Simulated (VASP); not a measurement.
# Nb3Ru (Fm-3m) in VASP: a series of runs

Runs on Nb3Ru. Level: r2SCAN. Tasks: single point, relaxation of cell and atoms.

Everything below comes from runs of VASP 6.6.1. Logs are shortened: lines on timing, memory, paths and dates and some standing lists are left out, and cuts for length are marked.

### Step 1. The cell of the first run

Symmetry: Fm-3m, No. 225, cubic system. The conventional cell has a = 6.431 Å, b = 6.431 Å, c = 6.431 Å, α = 90.00°, β = 90.00°, γ = 90.00°. Ru (site symmetry m-3m) has 14 Nb at 2.78 to 3.22 Å within 3.7 Å. Within 3.7 Å of Nb (site symmetry m-3m) lie 8 Nb at 2.78 Å and 6 Ru at 3.22 Å. Nb (site symmetry -43m) has 4 Ru at 2.78 Å and 10 Nb at 2.78 to 3.22 Å within 3.7 Å.

### Step 2. Single point, r2SCAN

POSCAR

```
Nb3Ru
1.0
    0.0000000000      3.2157449586      3.2157449586
    3.2157449586      0.0000000000      3.2157449586
    3.2157449586      3.2157449586      0.0000000000
Ru Nb
1 3
Direct
    0.0000000000      0.0000000000      0.0000000000
    0.5000000000      0.5000000000      0.5000000000
    0.2500000000      0.2500000000      0.2500000000
    0.7500000000      0.7500000000      0.7500000000
```

INCAR.step1

```
SYSTEM = Nb3Ru
ALGO = Normal ; EDIFF = 1E-5
ENCUT = 550 ; GGA = PE
GGA_COMPAT = .FALSE. ; ISMEAR = -1
LASPH = .TRUE. ; LCHARG = .FALSE.
LREAL = .FALSE. ; LWAVE = .TRUE.
NBANDS = 34 ; NELM = 120
PREC = Accurate ; SIGMA = 0.05
```

INCAR.step2

```
SYSTEM = Nb3Ru
ALGO = Normal ; EDIFF = 1E-6
ENCUT = 550 ; GGA_COMPAT = .FALSE.
ISIF = 2 ; ISMEAR = -1
ISTART = 1 ; LASPH = .TRUE.
LCHARG = .FALSE. ; LMIXTAU = .TRUE.
LREAL = .FALSE. ; LWAVE = .FALSE.
METAGGA = R2SCAN ; NBANDS = 34
NELM = 120 ; PREC = Accurate
SIGMA = 0.05
```

KPOINTS

```
k-points
0
G
  6 6 6
  0 0 0
```

Potentials or basis: VASP PAW PBE potentials, release 64 (Ru_pv, Nb_sv).

Started as:

```console
$ cat potpaw_PBE.64/Ru_pv/POTCAR potpaw_PBE.64/Nb_sv/POTCAR > POTCAR
$ cp INCAR.step1 INCAR
$ mpirun -np 1 vasp_std > vasp.out
$ cp INCAR.step2 INCAR
$ mpirun -np 1 vasp_std > vasp.out
```

OUTCAR:

```text
SYSTEM = Nb3Ru
   EDIFF = 1E-6
   ENCUT = 550
   ISIF = 2
   ISMEAR = -1
   ISTART = 1
   LASPH = .TRUE.
   LREAL = .FALSE.
   METAGGA = R2SCAN
   NELM = 120
   PREC = Accurate

 ion  position               nearest neighbor table
   1  0.000  0.000  0.000-   4 2.78   4 2.78   4 2.78   3 2.78   4 2.78   3 2.78   3 2.78   3 2.78

   2  0.500  0.500  0.500-   3 2.78   3 2.78   3 2.78   3 2.78   4 2.78   4 2.78   4 2.78   4 2.78

   3  0.250  0.250  0.250-   1 2.78   1 2.78   1 2.78   1 2.78   2 2.78   2 2.78   2 2.78   2 2.78

   4  0.750  0.750  0.750-   2 2.78   2 2.78   2 2.78   1 2.78   2 2.78   1 2.78   1 2.78   1 2.78

  LATTYP: Found a face centered cubic cell.
 ALAT       =     6.4314899172

  Lattice vectors:

 A1 = (   0.0000000000,   3.2157449586,   3.2157449586)
 A2 = (   3.2157449586,   0.0000000000,   3.2157449586)
 A3 = (   3.2157449586,   3.2157449586,   0.0000000000)

Analysis of symmetry for initial positions (statically):
=====================================================================
 Subroutine PRICEL returns:
 Original cell was already a primitive cell.

 Routine SETGRP: Setting up the symmetry group for a
 face centered cubic supercell.

 Subroutine GETGRP returns: Found 48 space group operations
 (whereof 48 operations were pure point group operations)
 out of a pool of 48 trial point group operations.

The static configuration has the point symmetry O_h .

Analysis of symmetry for dynamics (positions and initial velocities):
=====================================================================
 Subroutine PRICEL returns:
 Original cell was already a primitive cell.

 Routine SETGRP: Setting up the symmetry group for a
 face centered cubic supercell.

 Subroutine GETGRP returns: Found 48 space group operations
 (whereof 48 operations were pure point group operations)
 out of a pool of 48 trial point group operations.

The dynamic configuration has the point symmetry O_h .

 Subroutine INISYM returns: Found 48 space group operations
 (whereof 48 operations are pure point group operations),
 and found     1 'primitive' translations

----------------------------------------------------------------------------------------

                                     Primitive cell

  volume of cell :      66.5081

  direct lattice vectors                    reciprocal lattice vectors
[... 79 lines left out ...]
   LASPH  =      T    aspherical Exc in radial PAW
   ENCUT  =  550.0 eV  40.42 Ry    6.36 a.u.   8.70  8.70  8.70*2*pi/ulx,y,z
   NELM   =    120;   NELMIN=  2; NELMDL=  0     # of ELM steps
   EDIFF  = 0.1E-05   stopping-criterion for ELM
   LREAL  =      F    real-space projection
   EDIFFG = 0.1E-04   stopping-criterion for IOM
   NSW    =      0    number of steps for IOM
   IBRION =     -1    ionic relax: 0-MD 1-quasi-New 2-CG
   NFREE  =      0    steps in history (QN), initial steepest desc. (CG)
   ISIF   =      2    stress and relaxation
   ISYM   =      2    0-nonsym 1-usesym 2-fastsym
   POTIM  = 0.5000    time-step for ionic-motion
   TEBEG  =    0.0;   TEEND  =   0.0 temperature during run
   PSTRESS=    0.0 pullay stress
   NELECT =      53.0000    total number of electrons
   NUPDOWN=      -1.0000    fix difference up-down
   EMIN   =  10.00;   EMAX   =-10.00  energy-range for DOS
   EFERMI =   0.00;   METHOD = LEGACY
   ISMEAR =    -1;   SIGMA  =   0.05  broadening in eV -4-tet -1-fermi 0-gaus
   EFERMI_NEDOS =   21; number of points for ismear=-14 and -15
   IALGO  =     38    algorithm
   IMIX   =      4    mixing-type and parameters
     AMIX     =   0.40;   BMIX     =  1.00
     AMIX_MAG =   1.60;   BMIX_MAG =  1.00
  volume/ion in A,a.u.               =      16.63       112.20
  Fermi-wavevector in a.u.,A,eV,Ry     =   1.517779  2.868186 31.343101  2.303653
  Thomas-Fermi vector in A             =   2.626988
   LORBIT       =      0    0 simple, 1 ext, 2 COOP (PROOUT), +10 PAW based schemes
   METAGGA = R2SCAN    functional components
   LHFCALC =     F    Hartree Fock is set to
   AEXX    =    0.0000 exact exchange contribution
   IVDW    =     0    specifies the selected vdW correction
   LEPSILON=     F    determine dielectric tensor
   LRPA    =     F    only Hartree local field effects (RPA)
 non-spin polarized calculation
  energy-cutoff  :      550.00
  volume of cell :       66.51
 maximum number of plane-waves:      1964
   NGX = 17   NGY = 17   NGZ = 17

 number of electron      52.9999998 magnetization

 Free energy of the ion-electron system (eV)
  ---------------------------------------------------
  ext. energy  EPLUGINS =         0.00000000
  ---------------------------------------------------
  free energy    TOTEN  =      -100.93010779 eV

  energy without entropy =     -100.91144408  energy(sigma->0) =     -100.92077594

 E-fermi :  11.8071     XC(G=0): -14.0996

 val. band max:       11.7711346229   @ k =   0.5000   0.3333   0.1667
 cond. band min:      11.8725758965   @ k =   0.1667   0.0000   0.0000
 fundamental gap:      0.1014412736
 Fermi energy:        11.8071260453

 k-point     1 :       0.0000    0.0000    0.0000
  band No.  band energies     occupation
      1     -44.6842      2.00000
      2     -44.5317      2.00000
      3     -43.9024      2.00000
      4     -32.1999      2.00000
      5     -32.1999      2.00000
      6     -32.1999      2.00000
[... 581 lines left out ...]
     33      15.3120      0.00000
     34      15.7028      0.00000

------------------------ aborting loop because EDIFF is reached ----------------------------------------

  FORCE on cell =-STRESS in cart. coord.  units (eV):
  Direction    XX          YY          ZZ          XY          YZ          ZX
  --------------------------------------------------------------------------------------
  -------------------------------------------------------------------------------------
  Total        0.0003525      0.0003525      0.0003525      0.0000000     -0.0000000      0.0000000
  in kB        0.0084916      0.0084916      0.0084916      0.0000000     -0.0000000      0.0000000
  external PRESSURE =       0.0084916 kB  Pullay stress =       0.0000000 kB

 VOLUME and BASIS-vectors are now :
 -----------------------------------------------------------------------------
  energy-cutoff  :      550.00
  volume of cell :       66.51
      direct lattice vectors                 reciprocal lattice vectors
     0.000000000  3.215744959  3.215744959    -0.155484967  0.155484967  0.155484967
     3.215744959  0.000000000  3.215744959     0.155484967 -0.155484967  0.155484967
     3.215744959  3.215744959  0.000000000     0.155484967  0.155484967 -0.155484967

 POSITION                                       TOTAL-FORCE (eV/Angst)
 -----------------------------------------------------------------------------------
      0.00000      0.00000      0.00000        -0.000000     -0.000000     -0.000000
      3.21574      3.21574      3.21574        -0.000000     -0.000000     -0.000000
      1.60787      1.60787      1.60787        -0.000000     -0.000000      0.000000
      4.82362      4.82362      4.82362         0.000000      0.000000     -0.000000
 -----------------------------------------------------------------------------------
    total drift:                                0.000000      0.000000      0.000000

  FREE ENERGIE OF THE ION-ELECTRON SYSTEM (eV)
  ---------------------------------------------------
  free  energy   TOTEN  =      -100.9301077905 eV

  energy  without entropy=     -100.9114440832  energy(sigma->0) =     -100.92077594
```

OSZICAR.step1:

```text
N       E                     dE             d eps       ncg     rms          rms(c)
DAV:   1     0.714883762087E+03    0.71488E+03   -0.30667E+04  1088   0.172E+03
DAV:   2     0.133082669150E+02   -0.70158E+03   -0.68711E+03  1194   0.671E+02
DAV:   3    -0.393590460585E+02   -0.52667E+02   -0.50288E+02  1942   0.137E+02
DAV:   4    -0.426664179580E+02   -0.33074E+01   -0.32722E+01  1680   0.304E+01
DAV:   5    -0.428328902022E+02   -0.16647E+00   -0.16608E+00  1792   0.706E+00    0.165E+01
DAV:   6    -0.412882539528E+02    0.15446E+01   -0.81210E+00  1382   0.206E+01    0.652E+00
DAV:   7    -0.411010488213E+02    0.18721E+00   -0.46908E+00  1766   0.154E+01    0.624E+00
DAV:   8    -0.407104678125E+02    0.39058E+00   -0.18310E+00  1272   0.798E+00    0.179E+00
DAV:   9    -0.407188398844E+02   -0.83721E-02   -0.18640E-01  2006   0.354E+00    0.153E+00
DAV:  10    -0.407280176040E+02   -0.91777E-02   -0.53657E-02  1496   0.196E+00    0.306E-01
DAV:  11    -0.407266915872E+02    0.13260E-02   -0.88341E-03  1808   0.780E-01    0.746E-02
DAV:  12    -0.407266956460E+02   -0.40588E-05   -0.41792E-04  1960   0.156E-01    0.586E-02
DAV:  13    -0.407267110099E+02   -0.15364E-04   -0.28566E-05  1256   0.483E-02    0.125E-02
DAV:  14    -0.407267104022E+02    0.60769E-06   -0.42910E-06   976   0.180E-02
   1 F= -.40726710E+02 E0= -.40716861E+02  d E =-.196996E-01
```

It took 2.6 min on 1 thread of Intel Xeon Platinum 8259CL at 2.50GHz (Skylake/Cascade Lake), shared host; peak memory 0.22 GiB.

What came out:

| Property | Result |
| --- | --- |
| Free energy | -100.9301 eV |
| Pressure | 0.0 GPa |
| Band gap on the k mesh | zero (an odd number of electrons rules out a gap without spin polarisation) |

Levels at points of the mesh, in eV from the Fermi level:
| k point | band 24 | band 25 | band 26 | band 27 | band 28 | band 29 | band 30 | band 31 |
| --- | --- | --- | --- | --- | --- | --- | --- | --- |
| (0.00, 0.00, 0.00) | -1.83 | -0.31 | -0.31 | -0.31 | 1.11 | 1.11 | 4.13 | 4.13 |
| (0.50, 0.00, 0.00) | -2.24 | -1.64 | -1.56 | -1.56 | 1.69 | 1.69 | 2.47 | 2.47 |
| (0.50, 0.50, 0.00) | -0.32 | -0.32 | 0.40 | 0.61 | 0.61 | 1.47 | 2.12 | 2.12 |

Caveat: the PAW data sets were made with another functional, which shifts forces and pressure a little.

[end of part 1 of 2]

The gap in the log of VASP goes by the Fermi energy; the results here count the filled bands.